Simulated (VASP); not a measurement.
MgSe (rock salt):

```xyz
2
Lattice="0.0000 2.7300 2.7300 2.7300 0.0000 2.7300 2.7300 2.7300 0.0000" Properties=species:S:1:pos:R:3 pbc="T T T"
Mg     0.0000     0.0000     0.0000
Se     2.7300     2.7300     2.7300
```

The lowest empty band near X, direction across the valley's axis, from PBE with spin-orbit coupling in VASP (PAW); its two spin partners are averaged. The gap over the points computed is 1.66 eV, and the next band on that side lies 2.18 eV away at the edge.

Settings: 400 eV cut-off, 9×9×9 Γ-centred mesh, Gaussian smearing of 0.050 eV, potentials Mg Se.

```csv
distance from the edge in k (1/Å),distance in energy (meV)
0.018,5.3
0.025,10.1
0.035,19.8
0.050,40.2
0.070,78.3
```

Question: Fit E(1 + αE) = ħ²k²/2m* (ħ²/2m0 = 3.810 eV Å²) and predict the row at 0.095 1/Å.

Answer: Least squares on the energies gives the electron mass m* = 0.235 m0 and α = 0.18 per eV, and so 142.6 meV. The run gave 142.5 meV, -0.1 meV from the fit.

Left out are points under 3 meV from the edge, since the levels carry 0.1 meV, and points farther than half the way to the next band.

The compound is MgSe in the rock salt structure. The cell was not relaxed at this level.
